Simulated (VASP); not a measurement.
# LiRu4 in VASP: single point with PBE

Aim: the single point of LiRu4 with PBE.

Program: VASP 6.6.1. These are calculated values, not measurements. Logs are shortened: lines on timing, memory, paths and dates and some standing lists are left out, and cuts for length are marked.

### 1 The cell of the first run

The cell holds a slab with vacuum, 5 atoms: a = 2.700 Å, b = 2.700 Å, c = 25.415 Å, α = 90.00°, β = 90.00°, γ = 60.00°.

### 2 Single point, PBE

INCAR reads:

```
  PREC = Accurate
  ENCUT = 520
  EDIFF = 1E-6
  ISMEAR = -1
  SIGMA = 0.1
  LREAL = False
  LASPH = True
  NELM = 60
  ALGO = Normal
  ISIF = 2
  LWAVE = False
  LCHARG = True
  LDIPOL = True
  IDIPOL = 3
  DIPOL = 0.5 0.5 0.495
  GGA = PE
  LELF = True
  LVHAR = True
  LVACPOTAV = True
  NBANDS = 38
```

KPOINTS reads:

```
Automatic mesh
0
Gamma
  12 12 1
```

POSCAR reads:

```
LiRu4
1.0
    2.7000000000      0.0000000000      0.0000000000
    1.3500000000      2.3382685902      0.0000000000
    0.0000000000      0.0000000000     25.4152000000
Ru Li
4 1
Direct
    0.6666666667      0.6666666667      0.3265762221
    0.0000000000      0.0000000000      0.4107148478
    0.6666666667      0.6666666667      0.4948892592
    0.0000000000      0.0000000000      0.5783092315
    0.3333333333      0.3333333333      0.6639842072
```

Potentials or basis: VASP PAW PBE potentials, release 64 (Ru_pv, Li_sv).

The run is started by

```console
cat potpaw_PBE.64/Ru_pv/POTCAR potpaw_PBE.64/Li_sv/POTCAR > POTCAR
mpirun -np 1 vasp_std > vasp.out
```

OUTCAR:

```text
PREC = Accurate
   ENCUT = 520
   EDIFF = 1E-6
   ISMEAR = -1
   LREAL = False
   LASPH = True
   NELM = 60
   ISIF = 2
   GGA = PE

 ion  position               nearest neighbor table
   1  0.667  0.667  0.327-   2 2.65   2 2.65   2 2.65
   2  0.000  0.000  0.411-   1 2.65   1 2.65   1 2.65   3 2.65   3 2.65   3 2.65
   3  0.667  0.667  0.495-   4 2.63   4 2.63   4 2.63   2 2.65   2 2.65   2 2.65
   4  0.000  0.000  0.578-   3 2.63   3 2.63   3 2.63   5 2.68   5 2.68   5 2.68
   5  0.333  0.333  0.664-   4 2.68   4 2.68   4 2.68

  LATTYP: Found a hexagonal cell.
 ALAT       =     2.7000000000
 C/A-ratio  =     9.4130370371

  Lattice vectors:

 A1 = (  -1.3500000000,  -2.3382685902,   0.0000000000)
 A2 = (   2.7000000000,   0.0000000000,   0.0000000000)
 A3 = (   0.0000000000,   0.0000000000,  25.4152000000)

Analysis of symmetry for initial positions (statically):
=====================================================================
 Subroutine PRICEL returns:
 Original cell was already a primitive cell.

 Routine SETGRP: Setting up the symmetry group for a
 hexagonal supercell.

 Subroutine GETGRP returns: Found  6 space group operations
 (whereof  6 operations were pure point group operations)
 out of a pool of 24 trial point group operations.

The static configuration has the point symmetry C_3v.

Analysis of symmetry for dynamics (positions and initial velocities):
=====================================================================
 Subroutine PRICEL returns:
 Original cell was already a primitive cell.

 Routine SETGRP: Setting up the symmetry group for a
 hexagonal supercell.

 Subroutine GETGRP returns: Found  6 space group operations
 (whereof  6 operations were pure point group operations)
 out of a pool of 24 trial point group operations.

The dynamic configuration has the point symmetry C_3v.

 Subroutine INISYM returns: Found  6 space group operations
 (whereof  6 operations are pure point group operations),
 and found     1 'primitive' translations

----------------------------------------------------------------------------------------

                                     Primitive cell

  volume of cell :     160.4544

  direct lattice vectors                    reciprocal lattice vectors
     2.700000000  0.000000000  0.000000000     0.370370370 -0.213833433  0.000000000
     1.350000000  2.338268590  0.000000000     0.000000000  0.427666866  0.000000000
     0.000000000  0.000000000 25.415200000     0.000000000  0.000000000  0.039346533

  length of vectors
     2.700000000  2.700000000 25.415200000     0.427666866  0.427666866  0.039346533

  position of ions in fractional coordinates (direct lattice)
     0.666666667  0.666666667  0.326576222
     0.000000000  0.000000000  0.410714848
     0.666666667  0.666666667  0.494889259
     0.000000000  0.000000000  0.578309232
     0.333333333  0.333333333  0.663984207

  ion indices of the primitive-cell ions
   primitive index   ion index
                 1           1
                 2           2
                 3           3
                 4           4
                 5           5

----------------------------------------------------------------------------------------

 KPOINTS: Automatic mesh

Automatic generation of k-mesh.
 Grid dimensions read from file:
 generate k-points for:   12   12    1

 Generating k-lattice:

  Cartesian coordinates                     Fractional coordinates (reciprocal lattice)
     0.030864198 -0.017819453  0.000000000     0.083333333  0.000000000  0.000000000
     0.000000000  0.035638906  0.000000000     0.000000000  0.083333333  0.000000000
     0.000000000  0.000000000  0.039346533     0.000000000  0.000000000  1.000000000

  Length of vectors
     0.035638906  0.035638906  0.039346533

  Shift w.r.t. Gamma in fractional coordinates (k-lattice)
     0.000000000  0.000000000  0.000000000

 Subroutine IBZKPT returns following result:
 ===========================================

 Found     19 irreducible k-points:

 Following reciprocal coordinates:
            Coordinates               Weight
  0.000000  0.000000  0.000000      1.000000
  0.083333  0.000000  0.000000      6.000000
  0.166667  0.000000  0.000000      6.000000
  0.250000  0.000000  0.000000      6.000000
  0.333333  0.000000  0.000000      6.000000
  0.416667 -0.000000  0.000000      6.000000
[... 11 lines left out ...]
 -0.416667  0.250000  0.000000     12.000000
 -0.333333  0.333333  0.000000      2.000000
   k-points           NKPTS =     19   k-points in BZ     NKDIM =     19   number of bands    NBANDS=     38
   number of dos      NEDOS =    301   number of ions     NIONS =      5
   total plane-waves  NPLWV =  76800
   dimension x,y,z NGX =    20 NGY =   20 NGZ =  192
   dimension x,y,z NGXF=    40 NGYF=   40 NGZF=  384
   ions per type =               4   1
   NGX,Y,Z   is equivalent  to a cutoff of  12.31, 12.31, 12.56 a.u.
   NGXF,Y,Z  is equivalent  to a cutoff of  24.63, 24.63, 25.12 a.u.
 SYSTEM =  unknown system
   PREC   = accura    normal or accurate (medium, high low for compatibility)
   ISTART =      0    job   : 0-new  1-cont  2-samecut
   ICHARG =      2    charge: 1-file 2-atom 10-const
   ISPIN  =      1    spin polarized calculation?
   LNONCOLLINEAR =      F non collinear calculations
   LSORBIT =      F    spin-orbit coupling
   LASPH  =      T    aspherical Exc in radial PAW
   ENCUT  =  520.0 eV  38.22 Ry    6.18 a.u.   5.02  5.02 47.26*2*pi/ulx,y,z
   NELM   =     60;   NELMIN=  2; NELMDL= -5     # of ELM steps
   EDIFF  = 0.1E-05   stopping-criterion for ELM
   LREAL  =      F    real-space projection
   EDIFFG = 0.1E-04   stopping-criterion for IOM
   NSW    =      0    number of steps for IOM
   IBRION =     -1    ionic relax: 0-MD 1-quasi-New 2-CG
   NFREE  =      0    steps in history (QN), initial steepest desc. (CG)
   ISIF   =      2    stress and relaxation
   ISYM   =      2    0-nonsym 1-usesym 2-fastsym
   POTIM  = 0.5000    time-step for ionic-motion
   TEBEG  =    0.0;   TEEND  =   0.0 temperature during run
   PSTRESS=    0.0 pullay stress
   NELECT =      59.0000    total number of electrons
   NUPDOWN=      -1.0000    fix difference up-down
   EMIN   =  10.00;   EMAX   =-10.00  energy-range for DOS
   EFERMI =   0.00;   METHOD = LEGACY
   ISMEAR =    -1;   SIGMA  =   0.10  broadening in eV -4-tet -1-fermi 0-gaus
   EFERMI_NEDOS =   21; number of points for ismear=-14 and -15
   IALGO  =     38    algorithm
   IMIX   =      4    mixing-type and parameters
     AMIX     =   0.40;   BMIX     =  1.00
     AMIX_MAG =   1.60;   BMIX_MAG =  1.00
  volume/ion in A,a.u.               =      32.09       216.56
  Fermi-wavevector in a.u.,A,eV,Ry     =   1.172848  2.216361 18.715788  1.375572
  Thomas-Fermi vector in A             =   2.309270
   LORBIT       =      0    0 simple, 1 ext, 2 COOP (PROOUT), +10 PAW based schemes
   GGA     = PE    functional components
   LHFCALC =     F    Hartree Fock is set to
   AEXX    =    0.0000 exact exchange contribution
   IVDW    =     0    specifies the selected vdW correction
   LEPSILON=     F    determine dielectric tensor
   LRPA    =     F    only Hartree local field effects (RPA)
 non-spin polarized calculation
  energy-cutoff  :      520.00
  volume of cell :      160.45
 maximum number of plane-waves:      4371
   NGX =  9   NGY =  9   NGZ = 95

 dipolmoment           0.000000      0.000000      0.042373 electrons x Angstroem

 number of electron      58.9999985 magnetization

 dipolmoment           0.000000      0.000000     -0.048966 electrons x Angstroem

 Free energy of the ion-electron system (eV)
  ---------------------------------------------------
  ext. energy  EPLUGINS =         0.00000000
  ---------------------------------------------------
  free energy    TOTEN  =       -37.32787242 eV

  energy without entropy =      -37.15358719  energy(sigma->0) =      -37.24072981

 E-fermi :   2.0187     XC(G=0):  -6.2694

 val. band max:        2.0137302160   @ k =   0.4167   0.0833   0.0000
 cond. band min:       2.0278718313   @ k =   0.1667   0.0000   0.0000
 fundamental gap:      0.0141416153
 Fermi energy:         2.0187425814

 k-point     1 :       0.0000    0.0000    0.0000
  band No.  band energies     occupation
      1     -43.9831      2.00000
      2     -41.5383      2.00000
      3     -41.0785      2.00000
      4     -40.7560      2.00000
      5     -40.7560      2.00000
      6     -40.6583      2.00000
[... 30 lines left out ...]
     37       3.0145      0.00009
     38       3.2178      0.00001

 k-point     2 :       0.0833    0.0000    0.0000
  band No.  band energies     occupation
      1     -43.9798      2.00000
      2     -41.5208      2.00000
      3     -41.0832      2.00000
      4     -40.7977      2.00000
      5     -40.7708      2.00000
      6     -40.7286      2.00000
[... 30 lines left out ...]
     37       3.2819      0.00001
     38       3.5944      0.00000

 k-point     3 :       0.1667    0.0000    0.0000
  band No.  band energies     occupation
      1     -43.9708      2.00000
      2     -41.4734      2.00000
      3     -41.1217      2.00000
      4     -40.9069      2.00000
      5     -40.8578      2.00000
      6     -40.8107      2.00000
[... 30 lines left out ...]
     37       3.4134      0.00000
     38       4.5591      0.00000

 k-point     4 :       0.2500    0.0000    0.0000
  band No.  band energies     occupation
      1     -43.9584      2.00000
      2     -41.4159      2.00000
      3     -41.2437      2.00000
      4     -41.0730      2.00000
      5     -40.9343      2.00000
      6     -40.8639      2.00000
[... 30 lines left out ...]
     37       3.6339      0.00000
     38       5.5499      0.00000
[... 498 lines left out ...]
      4     -41.2245      2.00000
      5     -41.0572      2.00000
      6     -41.0260      2.00000
[... 30 lines left out ...]
     37       7.3076      0.00000
     38       8.3051      0.00000

 k-point    18 :      -0.4167    0.2500    0.0000
  band No.  band energies     occupation
      1     -43.9292      2.00000
      2     -41.4465      2.00000
      3     -41.4031      2.00000
      4     -41.2491      2.00000
      5     -41.1105      2.00000
      6     -41.0573      2.00000
[... 30 lines left out ...]
     37       8.5131      0.00000
     38       9.1467      0.00000

 k-point    19 :      -0.3333    0.3333    0.0000
  band No.  band energies     occupation
      1     -43.9275      2.00000
      2     -41.3824      2.00000
      3     -41.3628      2.00000
      4     -41.3380      2.00000
      5     -41.1574      2.00000
      6     -41.0438      2.00000
[... 30 lines left out ...]
     37       9.6596      0.00000
     38       9.6883      0.00000

------------------------ aborting loop because EDIFF is reached ----------------------------------------

  FORCE on cell =-STRESS in cart. coord.  units (eV):
  Direction    XX          YY          ZZ          XY          YZ          ZX
  --------------------------------------------------------------------------------------
  -------------------------------------------------------------------------------------
  Total        0.2713146      0.2713146     -0.8380487      0.0000000     -0.0000000      0.0000000
  in kB        2.7091442      2.7091442     -8.3681247      0.0000000     -0.0000000      0.0000000
  external PRESSURE =      -0.9832788 kB  Pullay stress =       0.0000000 kB

 VOLUME and BASIS-vectors are now :
 -----------------------------------------------------------------------------
  energy-cutoff  :      520.00
  volume of cell :      160.45
      direct lattice vectors                 reciprocal lattice vectors
     2.700000000  0.000000000  0.000000000     0.370370370 -0.213833433  0.000000000
     1.350000000  2.338268590  0.000000000     0.000000000  0.427666866  0.000000000
     0.000000000  0.000000000 25.415200000     0.000000000  0.000000000  0.039346533

 POSITION                                       TOTAL-FORCE (eV/Angst)
 -----------------------------------------------------------------------------------
      2.70000      1.55885      8.30000         0.000000     -0.000000      0.374681
      0.00000      0.00000     10.43840         0.000000     -0.000000     -0.379401
      2.70000      1.55885     12.57771         0.000000      0.000000     -0.003734
      0.00000      0.00000     14.69784         0.000000     -0.000000      0.009515
      1.35000      0.77942     16.87529        -0.000000     -0.000000     -0.001061
 -----------------------------------------------------------------------------------
    total drift:                               -0.000003     -0.000001      0.000374

  FREE ENERGIE OF THE ION-ELECTRON SYSTEM (eV)
  ---------------------------------------------------
  free  energy   TOTEN  =       -37.3278724231 eV

  energy  without entropy=      -37.1535871916  energy(sigma->0) =      -37.24072981

 vacuum level on the upper side and lower side of the slab         5.727         7.133
```

Wall time 5.1 min (1 thread of AMD EPYC 7R43 (Zen 3), shared host); peak memory 0.26 GiB.

Results:

| Quantity | Value |
| --- | --- |
| Free energy | -37.3279 eV |
| Largest force | 0.379 eV/Å |

Forces on the atoms (eV/Å):
```
Ru   0.000  0.000  0.375
Ru   0.000  0.000 -0.379
Ru   0.000  0.000 -0.004
Ru   0.000  0.000  0.010
Li   0.000  0.000 -0.001
```

Caveat: the cutoff is under 1.25 times the usual one of these potentials, so pressure, stress and relaxed cells hold a basis-set (Pulay) error.
